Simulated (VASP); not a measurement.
# SbC (P4/mmm) in VASP: further runs

SbC is run at these levels: PBE+D3(BJ); tasks: single point.

Program: VASP 6.6.1. These are calculated values, not measurements. Logs are shortened: lines on timing, memory, paths and dates and some standing lists are left out, and cuts for length are marked.

## 1. The cell of the first run

Symmetry: P4/mmm, No. 123, tetragonal system. The conventional cell has a = 3.070 Å, b = 3.070 Å, c = 3.017 Å, α = 90.00°, β = 90.00°, γ = 90.00°. C (site symmetry 4/mmm) has 8 Sb at 2.64 Å and 6 C at 3.02 to 3.07 Å within 3.5 Å. Within 3.5 Å of Sb (site symmetry 4/mmm) lie 8 C at 2.64 Å and 6 Sb at 3.02 to 3.07 Å.

## 2. Single point, PBE+D3(BJ)

INCAR

```
SYSTEM = SbC
PREC = Accurate ; ENCUT = 600
EDIFF = 1E-6 ; ISMEAR = -1
SIGMA = 0.05 ; LREAL = .FALSE.
LASPH = .TRUE. ; NELM = 120
ALGO = Normal ; ISIF = 2
LWAVE = .FALSE. ; LCHARG = .TRUE.
GGA = PE ; IVDW = 12
LELF = .TRUE. ; LVHAR = .TRUE.
NBANDS = 12 ; GGA_COMPAT = .FALSE.
```

KPOINTS

```
Automatic mesh
0
G
  7 7 7
  0 0 0
```

POSCAR

```
SbC
1.0
    3.0697584675      0.0000000000      0.0000000000
    0.0000000000      3.0697584675      0.0000000000
    0.0000000000      0.0000000000      3.0173531465
C Sb
1 1
Direct
    0.0000000000      0.0000000000      0.0000000000
    0.5000000000      0.5000000000      0.5000000000
```

Potentials or basis: VASP PAW PBE potentials, release 64 (C, Sb).

Command:

```bash
cat potpaw_PBE.64/C/POTCAR potpaw_PBE.64/Sb/POTCAR > POTCAR
mpirun -np 1 vasp_std > vasp.out
```

OUTCAR:

```text
SYSTEM = SbC
   PREC = Accurate
   ENCUT = 600
   EDIFF = 1E-6
   ISMEAR = -1
   LREAL = .FALSE.
   LASPH = .TRUE.
   NELM = 120
   ISIF = 2
   GGA = PE
   IVDW = 12
 IVDW          = 12

 ion  position               nearest neighbor table
   1  0.000  0.000  0.000-   2 2.64   2 2.64   2 2.64   2 2.64   2 2.64   2 2.64   2 2.64   2 2.64

   2  0.500  0.500  0.500-   1 2.64   1 2.64   1 2.64   1 2.64   1 2.64   1 2.64   1 2.64   1 2.64

  LATTYP: Found a simple tetragonal cell.
 ALAT       =     3.0697584675
 C/A-ratio  =     0.9829285198

  Lattice vectors:

 A1 = (   3.0697584675,   0.0000000000,   0.0000000000)
 A2 = (   0.0000000000,   3.0697584675,   0.0000000000)
 A3 = (   0.0000000000,   0.0000000000,   3.0173531465)

Analysis of symmetry for initial positions (statically):
=====================================================================
 Subroutine PRICEL returns:
 Original cell was already a primitive cell.

 Routine SETGRP: Setting up the symmetry group for a
 simple tetragonal supercell.

 Subroutine GETGRP returns: Found 16 space group operations
 (whereof 16 operations were pure point group operations)
 out of a pool of 16 trial point group operations.

The static configuration has the point symmetry D_4h.

Analysis of symmetry for dynamics (positions and initial velocities):
=====================================================================
 Subroutine PRICEL returns:
 Original cell was already a primitive cell.

 Routine SETGRP: Setting up the symmetry group for a
 simple tetragonal supercell.

 Subroutine GETGRP returns: Found 16 space group operations
 (whereof 16 operations were pure point group operations)
 out of a pool of 16 trial point group operations.

The dynamic configuration has the point symmetry D_4h.

 Subroutine INISYM returns: Found 16 space group operations
 (whereof 16 operations are pure point group operations),
 and found     1 'primitive' translations

----------------------------------------------------------------------------------------

                                     Primitive cell

  volume of cell :      28.4338

  direct lattice vectors                    reciprocal lattice vectors
     3.069758467  0.000000000  0.000000000     0.325758528  0.000000000  0.000000000
     0.000000000  3.069758467  0.000000000     0.000000000  0.325758528  0.000000000
     0.000000000  0.000000000  3.017353147     0.000000000  0.000000000  0.331416295

  length of vectors
     3.069758467  3.069758467  3.017353147     0.325758528  0.325758528  0.331416295

  position of ions in fractional coordinates (direct lattice)
     0.000000000  0.000000000  0.000000000
     0.500000000  0.500000000  0.500000000

  ion indices of the primitive-cell ions
   primitive index   ion index
                 1           1
                 2           2

----------------------------------------------------------------------------------------

 KPOINTS: Automatic mesh

Automatic generation of k-mesh.
 Grid dimensions read from file:
 generate k-points for:    7    7    7

 Generating k-lattice:

  Cartesian coordinates                     Fractional coordinates (reciprocal lattice)
     0.046536933  0.000000000  0.000000000     0.142857143  0.000000000  0.000000000
     0.000000000  0.046536933  0.000000000     0.000000000  0.142857143  0.000000000
     0.000000000  0.000000000  0.047345185     0.000000000  0.000000000  0.142857143

  Length of vectors
     0.046536933  0.046536933  0.047345185

  Shift w.r.t. Gamma in fractional coordinates (k-lattice)
     0.000000000  0.000000000  0.000000000

 Subroutine IBZKPT returns following result:
 ===========================================

 Found     40 irreducible k-points:

 Following reciprocal coordinates:
            Coordinates               Weight
  0.000000  0.000000  0.000000      1.000000
  0.142857  0.000000  0.000000      4.000000
  0.285714  0.000000  0.000000      4.000000
  0.428571  0.000000  0.000000      4.000000
  0.142857  0.142857  0.000000      4.000000
  0.285714  0.142857  0.000000      8.000000
[... 16 lines left out ...]
  0.285714  0.000000  0.285714      8.000000
  0.428571  0.000000  0.285714      8.000000
 [... further k-points ...]
   k-points           NKPTS =     40   k-points in BZ     NKDIM =     40   number of bands    NBANDS=     12
   number of dos      NEDOS =    301   number of ions     NIONS =      2
   total plane-waves  NPLWV =  18816
   dimension x,y,z NGX =    28 NGY =   28 NGZ =   24
   dimension x,y,z NGXF=    56 NGYF=   56 NGZF=   48
   ions per type =               1   1
   NGX,Y,Z   is equivalent  to a cutoff of  15.16, 15.16, 13.22 a.u.
   NGXF,Y,Z  is equivalent  to a cutoff of  30.33, 30.33, 26.45 a.u.
 SYSTEM =  SbC
   PREC   = accura    normal or accurate (medium, high low for compatibility)
   ISTART =      0    job   : 0-new  1-cont  2-samecut
   ICHARG =      2    charge: 1-file 2-atom 10-const
   ISPIN  =      1    spin polarized calculation?
   LNONCOLLINEAR =      F non collinear calculations
   LSORBIT =      F    spin-orbit coupling
   LASPH  =      T    aspherical Exc in radial PAW
   ENCUT  =  600.0 eV  44.10 Ry    6.64 a.u.   6.13  6.13  6.03*2*pi/ulx,y,z
   NELM   =    120;   NELMIN=  2; NELMDL= -5     # of ELM steps
   EDIFF  = 0.1E-05   stopping-criterion for ELM
   LREAL  =      F    real-space projection
   EDIFFG = 0.1E-04   stopping-criterion for IOM
   NSW    =      0    number of steps for IOM
   IBRION =     -1    ionic relax: 0-MD 1-quasi-New 2-CG
   NFREE  =      0    steps in history (QN), initial steepest desc. (CG)
   ISIF   =      2    stress and relaxation
   ISYM   =      2    0-nonsym 1-usesym 2-fastsym
   POTIM  = 0.5000    time-step for ionic-motion
   TEBEG  =    0.0;   TEEND  =   0.0 temperature during run
   PSTRESS=    0.0 pullay stress
   NELECT =       9.0000    total number of electrons
   NUPDOWN=      -1.0000    fix difference up-down
   EMIN   =  10.00;   EMAX   =-10.00  energy-range for DOS
   EFERMI =   0.00;   METHOD = LEGACY
   ISMEAR =    -1;   SIGMA  =   0.05  broadening in eV -4-tet -1-fermi 0-gaus
   EFERMI_NEDOS =   21; number of points for ismear=-14 and -15
   IALGO  =     38    algorithm
   IMIX   =      4    mixing-type and parameters
     AMIX     =   0.40;   BMIX     =  1.00
     AMIX_MAG =   1.60;   BMIX_MAG =  1.00
  volume/ion in A,a.u.               =      14.22        95.94
  Fermi-wavevector in a.u.,A,eV,Ry     =   1.115692  2.108351 16.936092  1.244768
  Thomas-Fermi vector in A             =   2.252299
   LORBIT       =      0    0 simple, 1 ext, 2 COOP (PROOUT), +10 PAW based schemes
   GGA     = PE    functional components
   LHFCALC =     F    Hartree Fock is set to
   AEXX    =    0.0000 exact exchange contribution
   IVDW    =    12    specifies the selected vdW correction
   LEPSILON=     F    determine dielectric tensor
   LRPA    =     F    only Hartree local field effects (RPA)
 non-spin polarized calculation
  energy-cutoff  :      600.00
  volume of cell :       28.43
 maximum number of plane-waves:       964
 NGX is ok and might be reduce to    28
   NGX = 13   NGY = 13   NGZ = 13

 number of electron       9.0000000 magnetization

 Free energy of the ion-electron system (eV)
  ---------------------------------------------------
  ext. energy  EPLUGINS =         0.00000000
  ---------------------------------------------------
  free energy    TOTEN  =        -8.84606287 eV

  energy without entropy =       -8.83234548  energy(sigma->0) =       -8.83920417

 E-fermi :  10.4763     XC(G=0): -11.6785

 val. band max:       10.4508893854   @ k =   0.2857   0.0000   0.2857
 cond. band min:      10.5133620438   @ k =   0.2857   0.1429   0.2857
 fundamental gap:      0.0624726584
 Fermi energy:        10.4762825650

 k-point     1 :       0.0000    0.0000    0.0000
  band No.  band energies     occupation
      1      -5.2429      2.00000
      2       6.7608      2.00000
      3       8.5899      2.00000
      4       8.5899      2.00000
      5       8.9595      2.00000
      6      15.8586      0.00000
      7      16.1075      0.00000
      8      18.6448      0.00000
      9      18.6448      0.00000
     10      18.8334      0.00000
     11      26.7689      0.00000
     12      27.0701      0.00000

 k-point     2 :       0.1429    0.0000    0.0000
  band No.  band energies     occupation
      1      -4.9241      2.00000
      2       5.0938      2.00000
      3       8.8746      2.00000
      4       9.2350      2.00000
      5       9.2463      2.00000
      6      16.0759      0.00000
      7      16.3107      0.00000
      8      18.0083      0.00000
      9      18.2686      0.00000
     10      19.1994      0.00000
     11      25.5622      0.00000
     12      25.9519      0.00000

 k-point     3 :       0.2857    0.0000    0.0000
  band No.  band energies     occupation
      1      -3.9702      2.00000
      2       2.3645      2.00000
      3       9.6592      2.00000
      4       9.9864      1.99989
      5      10.0987      1.99895
      6      14.8187      0.00000
      7      16.4448      0.00000
      8      16.8375      0.00000
      9      17.0636      0.00000
     10      21.9978      0.00000
     11      22.6361      0.00000
     12      25.6979      0.00000
[... 286 lines left out ...]
 k-point    23 :       0.2857    0.0000    0.2857
  band No.  band energies     occupation
      1      -2.6610      2.00000
      2       2.8764      2.00000
      3       5.0787      2.00000
      4      10.4263      1.46220
      5      10.4509      1.24861
      6      13.0124      0.00000
      7      16.0348      0.00000
      8      16.4776      0.00000
      9      20.8104      0.00000
     10      22.0703      0.00000
     11      23.0769      0.00000
     12      24.9824      0.00000

 k-point    24 :       0.4286    0.0000    0.2857
  band No.  band energies     occupation
      1      -1.1167      2.00000
      2       0.9687      2.00000
      3       5.7238      2.00000
      4       8.0611      2.00000
      5      10.9966      0.00006
      6      14.0616      0.00000
      7      15.4224      0.00000
      8      16.1120      0.00000
      9      20.9775      0.00000
     10      22.6533      0.00000
     11      23.1024      0.00000
     12      24.6912      0.00000

 [... further k-points ...]

------------------------ aborting loop because EDIFF is reached ----------------------------------------

 Edisp (eV)   -0.81460

 E8    (eV) :    -0.3471

  FORCE on cell =-STRESS in cart. coord.  units (eV):
  Direction    XX          YY          ZZ          XY          YZ          ZX
  --------------------------------------------------------------------------------------
  -------------------------------------------------------------------------------------
  Total      -0.16965    -0.16965     0.71413     0.00000     0.00000     0.00000
  in kB      -9.55928    -9.55928    40.23964     0.00000     0.00000     0.00000
  external pressure =        7.04 kB  Pullay stress =        0.00 kB

 VOLUME and BASIS-vectors are now :
 -----------------------------------------------------------------------------
  energy-cutoff  :      600.00
  volume of cell :       28.43
      direct lattice vectors                 reciprocal lattice vectors
     3.069758467  0.000000000  0.000000000     0.325758528  0.000000000  0.000000000
     0.000000000  3.069758467  0.000000000     0.000000000  0.325758528  0.000000000
     0.000000000  0.000000000  3.017353147     0.000000000  0.000000000  0.331416295

 POSITION                                       TOTAL-FORCE (eV/Angst)
 -----------------------------------------------------------------------------------
      0.00000      0.00000      0.00000         0.000000      0.000000      0.000000
      1.53488      1.53488      1.50868         0.000000      0.000000      0.000000
 -----------------------------------------------------------------------------------
    total drift:                               -0.000000     -0.000000     -0.000000

  FREE ENERGIE OF THE ION-ELECTRON SYSTEM (eV)
  ---------------------------------------------------
  free  energy   TOTEN  =        -9.6606633906 eV

  energy  without entropy=       -9.6469459961  energy(sigma->0) =       -9.65380469
```

Wall time 23 s (1 thread of Intel Xeon 8259CL, shared host); peak memory 0.17 GiB.

What came out:

```
Free energy                : -9.6607 eV
Pressure                   : 0.7 GPa
Band gap on the k mesh     : zero (an odd number of electrons rules out a gap without spin polarisation)
Dispersion energy per atom : -0.407 eV
```

Stress tensor (GPa, compression positive):
```
-0.96  0.00  0.00
 0.00 -0.96  0.00
 0.00  0.00  4.02
```

Levels at points of the mesh, in eV from the Fermi level:
| k point | band 1 | band 2 | band 3 | band 4 | band 5 | band 6 | band 7 | band 8 | band 9 |
| --- | --- | --- | --- | --- | --- | --- | --- | --- | --- |
| (0.00, 0.00, 0.00) | -15.72 | -3.72 | -1.89 | -1.89 | -1.52 | 5.38 | 5.63 | 8.17 | 8.17 |

Caveat: three body term missing; spin-orbit coupling is left out, which moves the levels of the heavy elements.

[end of part 1 of 2]
